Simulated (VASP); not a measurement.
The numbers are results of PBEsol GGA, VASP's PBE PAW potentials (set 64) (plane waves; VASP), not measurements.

VASP ran on this input.

**INCAR**
```
! general
SYSTEM  = YSb
PREC    = Accurate
ENCUT   = 400   ! plane-wave cut-off (eV)
LREAL   = .False.
LASPH   = .True.   ! aspherical one-centre terms
ICHARG  = 11   ! fixed density

! electronic loop
EDIFF   = 1E-7
NELM    = 100
ALGO    = Normal
LMAXMIX = 4   ! l cut-off of mixed one-centre charges

! smearing
ISMEAR  = 0
SIGMA   = 0.05

! functional
GGA     = PS   ! PBEsol

! output
LWAVE   = .False.
LCHARG  = .False.
LORBIT  = 11
```

File POSCAR:
```
YSb
1
    4.2921939507     0.0000000000     0.0000000000
   -2.1460969753     3.7171487695    -0.0000000000
   -0.0000000000     0.0000000000     7.4190650434
Y Sb
2 2
Direct
  0.0000000000   1.0000000000   1.0000000000
  0.0000000000   0.0000000000   0.5000000000
  0.3333330000   0.6666670000   0.2500000000
  0.6666670000   0.3333330000   0.7500000000
```

KPOINTS:
```
k-points along high-symmetry lines
10
Line-mode
Reciprocal
  0.000000   0.000000   0.000000 ! GAMMA
  0.500000  -0.000000   0.000000 ! M

  0.500000  -0.000000   0.000000 ! M
  0.333333   0.333333   0.000000 ! K

  0.333333   0.333333   0.000000 ! K
  0.000000   0.000000   0.000000 ! GAMMA

  0.000000   0.000000   0.000000 ! GAMMA
  0.000000   0.000000   0.500000 ! A

  0.000000   0.000000   0.500000 ! A
  0.500000  -0.000000   0.500000 ! L

  0.500000  -0.000000   0.500000 ! L
  0.333333   0.333333   0.500000 ! H

  0.333333   0.333333   0.500000 ! H
  0.000000   0.000000   0.500000 ! A

  0.500000  -0.000000   0.500000 ! L
  0.500000  -0.000000   0.000000 ! M

  0.333333   0.333333   0.500000 ! H
  0.333333   0.333333   0.000000 ! K
```

POTCAR, in this order: Y_sv Sb (PBE.64 set). Program: vasp_std. Read from the step before: CHGCAR.

The resulting files:

File OSZICAR:
```
       N       E                     dE             d eps       ncg     rms          rms(c)
DAV:   1     0.141791445501E+03    0.14179E+03   -0.12721E+04  3680   0.118E+03
DAV:   2    -0.129369438283E+02   -0.15473E+03   -0.14853E+03  4172   0.279E+02
DAV:   3    -0.259431810851E+02   -0.13006E+02   -0.12603E+02  6276   0.551E+01
DAV:   4    -0.266721331424E+02   -0.72895E+00   -0.72643E+00  4996   0.128E+01
DAV:   5    -0.267052329862E+02   -0.33100E-01   -0.33079E-01  5472   0.249E+00
DAV:   6    -0.267059554839E+02   -0.72250E-03   -0.72225E-03  4916   0.368E-01
DAV:   7    -0.267059789437E+02   -0.23460E-04   -0.23458E-04  5484   0.640E-02
DAV:   8    -0.267059796966E+02   -0.75287E-06   -0.75255E-06  5484   0.986E-03
DAV:   9    -0.267059797224E+02   -0.25736E-07   -0.25275E-07  3692   0.158E-03
   1 F= -.26705980E+02 E0= -.26705044E+02  d E =-.187048E-02
```

File OUTCAR:
```
 val. band max:        5.1616541572   @ k =   0.0370   0.0370   0.0000

 cond. band min:       5.1793864170   @ k =   0.1111   0.1111   0.0000



 k-point     1 :       0.0000    0.0000    0.0000
  band No.  band energies     occupation
      1     -37.7286      2.00000
      2     -37.7134      2.00000
      3     -17.8645      2.00000
      4     -17.7427      2.00000
      5     -17.7427      2.00000
      6     -17.7164      2.00000
      7     -17.7163      2.00000
      8     -17.6088      2.00000
      9      -4.8533      2.00000
     10      -3.4822      2.00000
     11       0.7090      2.00000
     12       3.4387      2.00000
     13       3.4387      2.00000
     14       4.8003      2.00000
     15       5.4366      0.00000
     16       5.9194      0.00000
     17       5.9194      0.00000
     18       6.2934      0.00000
     19       6.2941      0.00000
     20       6.4051      0.00000

 k-point     2 :       0.0556    0.0000    0.0000
  band No.  band energies     occupation
      1     -37.7284      2.00000
      2     -37.7132      2.00000
      3     -17.8635      2.00000
      4     -17.7458      2.00000
      5     -17.7434      2.00000
      6     -17.7189      2.00000
      7     -17.7169      2.00000
      8     -17.6084      2.00000
      9      -4.8230      2.00000
     10      -3.4830      2.00000
     11       0.7514      2.00000
     12       3.3992      2.00000
     13       3.4457      2.00000
     14       4.7649      2.00000
     15       5.2191      0.11211
     16       5.5366      0.00000
     17       5.6439      0.00000
     18       6.4410      0.00000
     19       6.4933      0.00000
     20       6.5935      0.00000

 k-point     3 :       0.1111    0.0000    0.0000
  band No.  band energies     occupation
      1     -37.7280      2.00000
      2     -37.7128      2.00000
      3     -17.8608      2.00000
      4     -17.7546      2.00000
      5     -17.7454      2.00000
      6     -17.7261      2.00000
...
```

YSb is a metal here: bands 15 and 16 are empty at Γ but filled at M. The "val. band max" and "cond. band min" lines only give the sampled levels on either side of the Fermi level, not the edges of a gap. That Fermi level, and so the occupations, come from the k-points on the path, not from a uniform mesh.

The density is held fixed in this step, so its total energy and stress have no physical meaning. Unless said otherwise, spin-orbit coupling is left out, though it shifts the bands of the heavy elements here.

The structure was generated: YSb was put into the NiAs type type (P6_3/mmc), which need not be its known phase. It was relaxed first, which changed the volume by -32 %.
